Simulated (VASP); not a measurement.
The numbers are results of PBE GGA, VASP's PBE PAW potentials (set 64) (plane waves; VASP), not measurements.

VASP ran on this input.

**POSCAR**
```
B31N31Si
1
    7.2488848259     0.0000000000     0.0000000000
    0.0000000000     7.2488848259     0.0000000000
    0.0000000000     0.0000000000     7.2488848259
B N Si
31 31 1
Direct
  0.4994087850   0.9993323290   0.0015118606
  0.7467260002   0.2528928236   0.0044808893
  0.7467825782   0.0017192780   0.2519556387
  0.9999301048   0.9996317350   0.0022692315
  0.2457583796   0.2499015069   0.9995191549
  0.5003955296   0.4991774851   0.9994795109
  0.7496689595   0.7538243707   0.9995237734
  0.2463037549   0.9975398232   0.2486198652
  0.4854289680   0.2489387328   0.2465420560
  0.7506096653   0.5141300633   0.2465981243
  0.5008677620   0.9971758599   0.5013154642
  0.7516072962   0.2479435523   0.5154564773
  0.7497065144   0.9978695675   0.7525132644
  0.0002428309   0.5001814119   0.0015463960
  0.2487230014   0.7508564264   0.9992815687
  0.9978620427   0.2527900817   0.2519883491
  0.2459929111   0.4999901822   0.2457428830
  0.4995942993   0.7535897816   0.2457632315
  0.0009345423   0.9986261187   0.5030443771
  0.2464292223   0.2470323483   0.5027290682
  0.7525455756   0.7531533109   0.5027195975
  0.2489872918   0.9967451591   0.7495096266
  0.4993941994   0.2470450635   0.7532279089
  0.7525477352   0.5001809722   0.7532238452
  0.0020170633   0.7532646950   0.2486236420
  0.0024390697   0.4987007061   0.5013099875
  0.2515829937   0.7480231807   0.4994589717
  0.0017230180   0.2498749205   0.7525099365
  0.2517466704   0.4971171968   0.7471508662
  0.5024675822   0.7478521300   0.7471619004
  0.0028137435   0.7506099707   0.7494987147
  0.6220464241   0.1285541680   0.1293647396
  0.8709938702   0.3775105112   0.1293761569
  0.8712793195   0.1283004660   0.3782676026
  0.1222996978   0.1256494243   0.1262782273
  0.3693465669   0.3751566485   0.1207930366
  0.6243905021   0.6302302955   0.1208275059
  0.8739152514   0.8772936034   0.1262796549
  0.3706004870   0.1206562468   0.3756199000
  0.8789240016   0.6289706639   0.3756493710
  0.6247368038   0.1209045813   0.6305018162
  0.8786689275   0.3748569303   0.6304878451
  0.8741436269   0.1254388585   0.8781225282
  0.1233578604   0.6260953618   0.1233413671
  0.3734944441   0.8762310829   0.1233256811
  0.1243563784   0.3747772360   0.3756869127
  0.3738036198   0.6257467531   0.3645709807
  0.6247979594   0.8752252875   0.3756837425
  0.1235905242   0.1226886211   0.6267688104
  0.3739770925   0.3643632610   0.6271710271
  0.6352012629   0.6256136199   0.6271835383
  0.8768805149   0.8759893478   0.6267871584
  0.3736156648   0.1225579302   0.8769125611
  0.6246682780   0.3749517378   0.8765046453
  0.8770073102   0.6259597914   0.8769135963
  0.1244799571   0.8750958730   0.3752750264
  0.1273063606   0.6237149520   0.6243348226
  0.3758664439   0.8722641341   0.6243108558
  0.1241270465   0.3745529362   0.8752401764
  0.3757144317   0.6238856658   0.8730147973
  0.6250261138   0.8754427564   0.8752443666
  0.1249129536   0.8746774009   0.8752108686
  0.5451732141   0.4544150696   0.4559684990
```

File KPOINTS:
```
Automatic mesh
0
Gamma
1 1 1
0 0 0
```

INCAR:
```
SYSTEM = B31N31Si
PREC = Normal
ENCUT = 400
EDIFF = 1E-6
NELM = 100
ALGO = Fast
LREAL = Auto
LASPH = .TRUE.
ISMEAR = 0
SIGMA = 0.05
GGA = PE
LWAVE = .TRUE.
LCHARG = .FALSE.
NELMIN = 4
ISYM = 0
NELECT = 253.0
ISPIN = 2
NUPDOWN = 3
MAGMOM = 63*0.0476
LORBIT = 11
LHYPERFINE = .TRUE.
```

POTCAR, in this order: B N Si (PBE.64 set). Program: vasp_gam. Read from the step before: WAVECAR.

The run wrote:

**OUTCAR**
```
 ion  position               nearest neighbor table
   1  0.499  0.999  0.002-  45 1.55  53 1.56  61 1.57  32 1.59
   2  0.747  0.253  0.004-  54 1.56  33 1.56  32 1.56  43 1.60
   3  0.747  0.002  0.252-  48 1.56  32 1.57  38 1.58  34 1.58
   4  1.000  1.000  0.002-  38 1.56  35 1.56  43 1.57  62 1.58
   5  0.246  0.250  1.000-  36 1.55  59 1.55  35 1.57  53 1.58
   6  0.500  0.499  0.999-  54 1.55  60 1.57  36 1.58  37 1.58
   7  0.750  0.754  1.000-  37 1.55  61 1.55  38 1.57  55 1.58
   8  0.246  0.998  0.249-  56 1.55  45 1.56  39 1.57  35 1.57
   9  0.485  0.249  0.247-  36 1.54  39 1.56  32 1.57  63 2.17
  10  0.751  0.514  0.247-  37 1.54  40 1.56  33 1.57  63 2.17
  11  0.501  0.997  0.501-  48 1.55  58 1.56  41 1.58  39 1.59
  12  0.752  0.248  0.515-  41 1.55  42 1.55  34 1.58  63 2.16
  13  0.750  0.998  0.753-  61 1.55  41 1.55  52 1.57  43 1.58
  14  0.000  0.500  0.002-  44 1.55  55 1.56  59 1.57  33 1.59
  15  0.249  0.751  0.999-  62 1.56  44 1.57  45 1.57  60 1.59
  16  0.998  0.253  0.252-  46 1.56  33 1.57  35 1.58  34 1.58
  17  0.246  0.500  0.246-  44 1.55  47 1.56  36 1.56  46 1.58
  18  0.500  0.754  0.246-  45 1.55  47 1.56  37 1.56  48 1.58
  19  0.001  0.999  0.503-  52 1.55  49 1.55  56 1.57  34 1.61
  20  0.246  0.247  0.503-  50 1.55  49 1.55  46 1.58  39 1.58  63 2.66
  21  0.753  0.753  0.503-  51 1.55  52 1.55  48 1.58  40 1.58  63 2.66
  22  0.249  0.997  0.750-  62 1.56  49 1.57  58 1.58  53 1.58
  23  0.499  0.247  0.753-  50 1.54  53 1.57  41 1.57  54 1.58  63 2.65
  24  0.753  0.500  0.753-  51 1.54  55 1.56  42 1.57  54 1.58  63 2.65
...
```

OSZICAR:
```
       N       E                     dE             d eps       ncg     rms          rms(c)
DAV:   1    -0.526775391924E+03   -0.52678E+03   -0.81516E-06   704   0.709E-03    0.162E-03
RMM:   2    -0.526775391922E+03    0.17881E-08   -0.64048E-07   404   0.226E-03    0.984E-04
RMM:   3    -0.526775391915E+03    0.71414E-08   -0.11543E-07   467   0.873E-04    0.482E-04
RMM:   4    -0.526775391912E+03    0.28576E-08   -0.43826E-09   220   0.412E-04
   1 F= -.52677539E+03 E0= -.52677539E+03  d E =-.151336E-06  mag=     3.0000
```

File OUTCAR:
```
------------------------ aborting loop because EDIFF is reached ----------------------------------------
  FORCE on cell =-STRESS in cart. coord.  units (eV):
  Direction    XX          YY          ZZ          XY          YZ          ZX
  --------------------------------------------------------------------------------------
  Total       10.0820439     10.0988780      8.1121248      9.3578170    -10.0580764     10.0613777
  in kB       42.4077828     42.4785915     34.1217744     39.3614900    -42.3069693     42.3208553
  external PRESSURE =      39.6693829 kB  Pullay stress =       0.0000000 kB
  volume of cell :      380.90
      direct lattice vectors                 reciprocal lattice vectors
     7.248884826  0.000000000  0.000000000     0.137952254  0.000000000  0.000000000
     0.000000000  7.248884826  0.000000000     0.000000000  0.137952254  0.000000000
     0.000000000  0.000000000  7.248884826     0.000000000  0.000000000  0.137952254
 POSITION                                       TOTAL-FORCE (eV/Angst)
 -----------------------------------------------------------------------------------
      3.62016      7.24404      0.01096         0.007596      0.002566      0.011136
      5.41293      1.83319      0.03248        -0.007748      0.001887      0.005243
      5.41334      0.01246      1.82640        -0.005238      0.004350      0.003503
      7.24838      7.24622      0.01645        -0.004716      0.006416      0.004588
      1.78147      1.81151      7.24540        -0.005365     -0.003041      0.007788
      3.62731      3.61848      7.24511         0.005214     -0.004238     -0.006497
      5.43426      5.46439      7.24543         0.001768      0.003901      0.009732
      1.78543      7.23105      1.80222        -0.003194      0.005521     -0.005310
      3.51882      1.80453      1.78715        -0.009026     -0.005648      0.007774
      5.44108      3.72687      1.78756         0.004954      0.009733      0.002465
      3.63073      7.22841      3.63398         0.005349     -0.010643     -0.009106
      5.44831      1.79731      3.73648         0.001408      0.002259     -0.000546
      5.43454      7.23344      5.45488        -0.001753      0.012230      0.005776
      0.00176      3.62576      0.01121        -0.002393     -0.013063      0.004336
      1.80296      5.44287      7.24368         0.002482      0.004104      0.012896
      7.23339      1.83245      1.82663        -0.004577      0.004769     -0.001723
      1.78317      3.62437      1.78136        -0.000193     -0.006573      0.000134
      3.62150      5.46269      1.78151         0.003964      0.000851     -0.001072
      0.00677      7.23893      3.64651        -0.005026      0.008399     -0.014648
      1.78634      1.79071      3.64423        -0.002719     -0.008073     -0.002523
      5.45512      5.45952      3.64416         0.004364      0.002826      0.000809
      1.80488      7.22529      5.43311        -0.003889      0.000734     -0.005759
      3.62005      1.79080      5.46006         0.006870     -0.001107      0.002916
      5.45513      3.62575      5.46003         0.003332     -0.001249      0.000516
      0.01462      5.46033      1.80224        -0.001828      0.006698     -0.006343
      0.01768      3.61502      3.63394         0.007988     -0.003138     -0.005250
      1.82370      5.42233      3.62052         0.006992     -0.012882     -0.008884
      0.01249      1.81131      5.45486        -0.015345      0.003091      0.004436
      1.82488      3.60355      5.41601         0.005826     -0.009157     -0.001368
      3.64233      5.42109      5.41609         0.008236     -0.007133     -0.001139
      0.02040      5.44109      5.43303         0.001045     -0.002547     -0.001581
      4.50914      0.93187      0.93775         0.003826      0.009166     -0.000105
      6.31373      2.73653      0.93783        -0.002364      0.003514      0.005434
      6.31580      0.93004      2.74202        -0.002001     -0.003037     -0.010879
      0.88654      0.91082      0.91538        -0.011104     -0.005870     -0.008859
      2.67735      2.71947      0.87561        -0.000505      0.001983     -0.001151
      4.52613      4.56847      0.87586         0.005399     -0.001098     -0.003699
      6.33491      6.35940      0.91539         0.006982      0.003925     -0.009906
      2.68644      0.87462      2.72283        -0.005285      0.000276      0.009077
      6.37122      4.55934      2.72304        -0.000550      0.005777      0.002651
      4.52865      0.87642      4.57044        -0.007254     -0.000521      0.000515
      6.36937      2.71729      4.57033         0.002004      0.000798      0.000945
      6.33657      0.90929      6.36541         0.003288     -0.003353      0.004240
      0.89421      4.53849      0.89409        -0.000855     -0.006029     -0.002005
      2.70742      6.35170      0.89397         0.003738     -0.004180      0.001875
      0.90145      2.71672      2.72331         0.012781      0.004368      0.002083
      2.70966      4.53597      2.64273        -0.001054      0.006519      0.002056
      4.52909      6.34441      2.72329        -0.003263     -0.010599      0.003485
      0.89589      0.88936      4.54337         0.006201     -0.001681      0.001597
      2.71092      2.64123      4.54629        -0.001649      0.001754      0.005852
      4.60450      4.53500      4.54638         0.001315      0.000855      0.001703
      6.35641      6.34995      4.54351         0.001378     -0.005277     -0.003209
      2.70830      0.88841      6.35664         0.001378     -0.000800     -0.011003
      4.52815      2.71798      6.35368        -0.009101     -0.000363     -0.014385
      6.35732      4.53751      6.35665         0.003717      0.001711     -0.007073
      0.90234      6.34347      2.72033        -0.000183     -0.000818      0.009463
      0.92283      4.52124      4.52573         0.001519      0.006716      0.010320
      2.72461      6.32294      4.52556        -0.004874      0.003542      0.016642
      0.89978      2.71509      6.34452         0.000078      0.002828     -0.004812
      2.72351      4.52248      6.32838        -0.001437     -0.003738     -0.000925
      4.53074      6.34598      6.34455        -0.002006      0.003409     -0.007756
      0.90548      6.34044      6.34430        -0.007575      0.003492     -0.002519
      3.95190      3.29400      3.30526         0.003078     -0.005114     -0.001953
 -----------------------------------------------------------------------------------
    total drift:                                0.019743      0.015136     -0.070073
  FREE ENERGIE OF THE ION-ELECTRON SYSTEM (eV)
  ---------------------------------------------------
  free  energy   TOTEN  =      -526.7753919118 eV

  energy  without entropy=     -526.7753917605  energy(sigma->0) =     -526.77539184

 total charge

# of ion       s       p       d       tot
------------------------------------------
    1        0.673   1.359   0.000   2.032
    2        0.671   1.356   0.000   2.027
    3        0.671   1.355   0.000   2.025
    4        0.674   1.367   0.000   2.040
    5        0.677   1.378   0.000   2.055
    6        0.671   1.355   0.000   2.025
    7        0.677   1.378   0.000   2.055
    8        0.677   1.374   0.000   2.051
    9        0.676   1.330   0.000   2.006
   10        0.676   1.330   0.000   2.006
   11        0.671   1.356   0.000   2.027
   12        0.678   1.335   0.000   2.014
   13        0.678   1.379   0.000   2.057
   14        0.673   1.359   0.000   2.032
   15        0.672   1.360   0.000   2.031
   16        0.671   1.355   0.000   2.025
   17        0.676   1.374   0.000   2.050
   18        0.676   1.374   0.000   2.050
   19        0.674   1.362   0.000   2.036
   20        0.675   1.372   0.000   2.047
   21        0.675   1.372   0.000   2.047
...
```
(Selected blocks of OUTCAR.)

File OUTCAR:
```
 val. band max:       11.5436693532   @ k =   0.0000   0.0000   0.0000

 cond. band min:      10.6906660847   @ k =   0.0000   0.0000   0.0000


 Fermi energy:        11.7178505191

 spin component 1

 k-point     1 :       0.0000    0.0000    0.0000
  band No.  band energies     occupation
      1     -12.7550      1.00000
      2     -10.9433      1.00000
      3     -10.9222      1.00000
      4     -10.8650      1.00000
      5     -10.8626      1.00000
      6     -10.6766      1.00000
      7     -10.5552      1.00000
      8      -9.3292      1.00000
      9      -9.2692      1.00000
     10      -9.2596      1.00000
     11      -9.2300      1.00000
     12      -9.2147      1.00000
     13      -9.2080      1.00000
     14      -9.1280      1.00000
     15      -9.1163      1.00000
     16      -9.0673      1.00000
     17      -8.9871      1.00000
     18      -8.9086      1.00000
     19      -8.8638      1.00000
     20      -8.6561      1.00000
     21      -8.6140      1.00000
     22      -8.4280      1.00000
     23      -7.8737      1.00000
     24      -7.2948      1.00000
     25      -7.2313      1.00000
     26      -7.1279      1.00000
     27      -7.0438      1.00000
     28      -6.9996      1.00000
     29      -6.9185      1.00000
     30      -6.8596      1.00000
     31      -6.8020      1.00000
     32      -3.3465      1.00000
     33      -3.2286      1.00000
     34      -3.1837      1.00000
     35      -3.1728      1.00000
     36      -1.9701      1.00000
     37      -1.4886      1.00000
     38      -1.4832      1.00000
     39      -1.4085      1.00000
     40      -0.3437      1.00000
     41      -0.3354      1.00000
     42      -0.3250      1.00000
     43      -0.2898      1.00000
     44      -0.2655      1.00000
     45      -0.2293      1.00000
     46      -0.2033      1.00000
     47      -0.1895      1.00000
     48      -0.1862      1.00000
     49      -0.1425      1.00000
...
```

At this cut-off the stress carries a Pulay error, which pulls relaxed volumes low. The cell is charged, with a uniform compensating background.  The supercell is sampled at Γ alone, which is coarse: total energies, pressure and levels can be off, energies of defects by several tenths of an eV.

The cell is a supercell with a defect, built from BN (zinc blende): Si_B-vac_N, charge -1. NUPDOWN = 3 holds it in a high-spin state with three unpaired electrons. An empty spin-down level (10.69 eV) lies below the highest filled spin-up level (11.54 eV), so this is a constrained state, not the defect's ground state, and the printed band edges don't give a gap.
